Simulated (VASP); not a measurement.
Output of a VASP run:

**OUTCAR**
```
 ion  position               nearest neighbor table
   1  0.000  0.000  0.000-   2 2.53   2 2.53   2 2.53   2 2.53   2 2.53   2 2.53   2 2.53   2 2.53
  LATTYP: Found a simple cubic cell.
 ALAT       =     2.9186673995
 Subroutine PRICEL returns:
 Original cell was already a primitive cell.
 Subroutine GETGRP returns: Found 48 space group operations
The static configuration has the point symmetry O_h .
The dynamic configuration has the point symmetry O_h .
 Subroutine INISYM returns: Found 48 space group operations
 Subroutine IBZKPT returns following result:
 Found     56 irreducible k-points:

 Following reciprocal coordinates:
            Coordinates               Weight
  0.000000  0.000000  0.000000      1.000000
  0.090909  0.000000  0.000000      6.000000
  0.181818  0.000000  0.000000      6.000000
  0.272727  0.000000  0.000000      6.000000
  0.363636  0.000000  0.000000      6.000000
  0.454545  0.000000  0.000000      6.000000
  0.090909  0.090909  0.000000     12.000000
  0.181818  0.090909  0.000000     24.000000
  0.272727  0.090909  0.000000     24.000000
  0.363636  0.090909  0.000000     24.000000
  0.454545  0.090909  0.000000     24.000000
  0.181818  0.181818  0.000000     12.000000
  0.272727  0.181818  0.000000     24.000000
  0.363636  0.181818  0.000000     24.000000
  0.454545  0.181818  0.000000     24.000000
  0.272727  0.272727  0.000000     12.000000
  0.363636  0.272727  0.000000     24.000000
  0.454545  0.272727  0.000000     24.000000
  0.363636  0.363636  0.000000     12.000000
  0.454545  0.363636  0.000000     24.000000
  0.454545  0.454545  0.000000     12.000000
  0.090909  0.090909  0.090909      8.000000
  0.181818  0.090909  0.090909     24.000000
  0.272727  0.090909  0.090909     24.000000
  0.363636  0.090909  0.090909     24.000000
  0.454545  0.090909  0.090909     24.000000
  0.181818  0.181818  0.090909     24.000000
  0.272727  0.181818  0.090909     48.000000
  0.363636  0.181818  0.090909     48.000000
  0.454545  0.181818  0.090909     48.000000
  0.272727  0.272727  0.090909     24.000000
  0.363636  0.272727  0.090909     48.000000
  0.454545  0.272727  0.090909     48.000000
  0.363636  0.363636  0.090909     24.000000
  0.454545  0.363636  0.090909     48.000000
  0.454545  0.454545  0.090909     24.000000
  0.181818  0.181818  0.181818      8.000000
  0.272727  0.181818  0.181818     24.000000
  0.363636  0.181818  0.181818     24.000000
  0.454545  0.181818  0.181818     24.000000
   k-points           NKPTS =     56   k-points in BZ     NKDIM =     56   number of bands    NBANDS=     15
   number of dos      NEDOS =    301   number of ions     NIONS =      2
   total plane-waves  NPLWV =   8000
   dimension x,y,z NGX =    20 NGY =   20 NGZ =   20
   dimension x,y,z NGXF=    40 NGYF=   40 NGZF=   40
   ions per type =               1   1
   PREC   = accura    normal or accurate (medium, high low for compatibility)
   ISTART =      0    job   : 0-new  1-cont  2-samecut
   ICHARG =      2    charge: 1-file 2-atom 10-const
   ISPIN  =      1    spin polarized calculation?
   LNONCOLLINEAR =      F non collinear calculations
   LSORBIT =      F    spin-orbit coupling
   INIWAV =      1    electr: 0-lowe 1-rand  2-diag
   ENCUT  =  400.0 eV  29.40 Ry    5.42 a.u.   4.76  4.76  4.76*2*pi/ulx,y,z
   NELM   =    100;   NELMIN=  2; NELMDL= -5     # of ELM steps
   EDIFF  = 0.1E-05   stopping-criterion for ELM
   LREAL  =      F    real-space projection
   NLSPLINE    = F    spline interpolate recip. space projectors
   LMAXMIX     =    4 max onsite mixed and CHGCAR
   VOSKOWN=      0    Vosko Wilk Nusair interpolation
   EDIFFG = -.1E-01   stopping-criterion for IOM
   NSW    =     60    number of steps for IOM
   NBLOCK =      1;   KBLOCK =     60    inner block; outer block
   IBRION =      2    ionic relax: 0-MD 1-quasi-New 2-CG
   NFREE  =      1    steps in history (QN), initial steepest desc. (CG)
...
```

File OSZICAR:
```
       N       E                     dE             d eps       ncg     rms          rms(c)
DAV:   1     0.153736745534E+03    0.15374E+03   -0.11494E+04  1744   0.150E+03
DAV:   2    -0.134874307104E+02   -0.16722E+03   -0.16469E+03  1869   0.385E+02
DAV:   3    -0.177020486753E+02   -0.42146E+01   -0.41552E+01  1729   0.732E+01
DAV:   4    -0.177542414362E+02   -0.52193E-01   -0.52180E-01  1869   0.771E+00
DAV:   5    -0.177553586123E+02   -0.11172E-02   -0.11172E-02  1757   0.120E+00    0.188E+01
DAV:   6    -0.226116719678E+02   -0.48563E+01   -0.78405E+01  1687   0.845E+01    0.333E+01
DAV:   7    -0.157262428676E+02    0.68854E+01   -0.56369E+01  1856   0.844E+01    0.568E+00
DAV:   8    -0.155871677830E+02    0.13908E+00   -0.93726E-01  1680   0.976E+00    0.243E+00
DAV:   9    -0.155435453374E+02    0.43622E-01   -0.17610E-01  1825   0.362E+00    0.429E-01
DAV:  10    -0.155425825040E+02    0.96283E-03   -0.52207E-03  1701   0.885E-01    0.131E-01
DAV:  11    -0.155425440395E+02    0.38465E-04   -0.28202E-04  1715   0.141E-01    0.446E-02
DAV:  12    -0.155425349130E+02    0.91265E-05   -0.65314E-05  1743   0.946E-02    0.145E-02
DAV:  13    -0.155425350589E+02   -0.14588E-06   -0.20497E-06  1027   0.180E-02
   1 F= -.15542535E+02 E0= -.15542993E+02  d E =-.155425E+02
       N       E                     dE             d eps       ncg     rms          rms(c)
DAV:   1    -0.155610053772E+02   -0.18470E-01   -0.32339E-01  1680   0.787E+00    0.120E+00
DAV:   2    -0.155632338108E+02   -0.22284E-02   -0.32550E-01  1701   0.673E+00    0.142E+00
DAV:   3    -0.155438527874E+02    0.19381E-01   -0.16555E-01  1819   0.522E+00    0.467E-01
DAV:   4    -0.155423850697E+02    0.14677E-02   -0.68706E-03  1709   0.106E+00    0.116E-01
DAV:   5    -0.155422860772E+02    0.98992E-04   -0.54480E-04  1708   0.214E-01    0.337E-02
DAV:   6    -0.155422740381E+02    0.12039E-04   -0.73528E-05  1687   0.127E-01    0.896E-03
DAV:   7    -0.155422738623E+02    0.17577E-06   -0.19196E-06  1356   0.159E-02
   2 F= -.15542274E+02 E0= -.15542724E+02  d E =0.261197E-03
       N       E                     dE             d eps       ncg     rms          rms(c)
DAV:   1    -0.155510707018E+02   -0.87967E-02   -0.14444E-01  1680   0.529E+00    0.807E-01
DAV:   2    -0.155524698358E+02   -0.13991E-02   -0.15234E-01  1708   0.464E+00    0.946E-01
DAV:   3    -0.155432253544E+02    0.92445E-02   -0.77334E-02  1835   0.343E+00    0.299E-01
DAV:   4    -0.155426837948E+02    0.54156E-03   -0.28300E-03  1701   0.690E-01    0.728E-02
DAV:   5    -0.155426442126E+02    0.39582E-04   -0.15453E-04  1701   0.113E-01    0.165E-02
DAV:   6    -0.155426415187E+02    0.26939E-05   -0.16507E-05  1701   0.563E-02    0.460E-03
DAV:   7    -0.155426414572E+02    0.61497E-07   -0.12272E-06   840   0.146E-02
   3 F= -.15542641E+02 E0= -.15543099E+02  d E =-.106398E-03
```

OUTCAR:
```
------------------------ aborting loop because EDIFF is reached ----------------------------------------
  FORCE on cell =-STRESS in cart. coord.  units (eV):
  Direction    XX          YY          ZZ          XY          YZ          ZX
  --------------------------------------------------------------------------------------
  Total       -0.0109778     -0.0109778     -0.0109778      0.0000000      0.0000000     -0.0000000
  in kB       -0.7089574     -0.7089574     -0.7089574      0.0000000      0.0000000     -0.0000000
  external PRESSURE =      -0.7089574 kB  Pullay stress =       0.0000000 kB
  volume of cell :       24.81
      direct lattice vectors                 reciprocal lattice vectors
     2.916544663  0.000000000  0.000000000     0.342871485 -0.000000000 -0.000000000
     0.000000000  2.916544663  0.000000000    -0.000000000  0.342871485 -0.000000000
     0.000000000  0.000000000  2.916544663    -0.000000000 -0.000000000  0.342871485
  FREE ENERGIE OF THE ION-ELECTRON SYSTEM (eV)
  ---------------------------------------------------
  free  energy   TOTEN  =       -15.5426414572 eV

  energy  without entropy=      -15.5440127963  energy(sigma->0) =      -15.54309857

 reached required accuracy - stopping structural energy minimisation
```
(Selected blocks of OUTCAR.)

POSCAR:
```
MnPd
1
    2.9186673995    -0.0000000000    -0.0000000000
   -0.0000000000     2.9186673995    -0.0000000000
    0.0000000000    -0.0000000000     2.9186673995
Mn Pd
1 1
Direct
  0.0000000000   0.0000000000   0.0000000000
  0.5000000000   0.5000000000   0.5000000000
```

### Question
Reconstruct the remaining input files.

### Answer
Several could match; the one computed here: the input of the run itself, LDA (Ceperley-Alder, Perdew-Zunger), plane waves, VASP's LDA PAW potentials (set 64).

**KPOINTS**
```
Automatic mesh
0
Gamma
11 11 11
0 0 0
```

### INCAR
```
SYSTEM  =  MnPd
PREC  =  Accurate; ENCUT  =  400; LREAL  =  .FALSE.
LASPH  =  .TRUE.
EDIFF  =  1E-6; NELM  =  100; ALGO  =  Normal
LMAXMIX  =  4
ISMEAR  =  1; SIGMA  =  0.1
IBRION  =  2; NSW  =  60; ISIF  =  3
EDIFFG  =  -0.01
LWAVE  =  .FALSE.; LCHARG  =  .FALSE.
```

POTCAR, in this order: Mn_pv Pd (LDA.64 set). Program: vasp_std.

The structure comes from a computed database's MnPd entry (Pm-3m); how it stands against other phases isn't given here. This run relaxes it. Symmetry was kept, so distortions that lower it aren't found. The start is the result of an earlier pass. The run is not spin-polarised, so no magnetic state was tried. The electron count is odd and the run is not spin-polarised, which forces a metal.
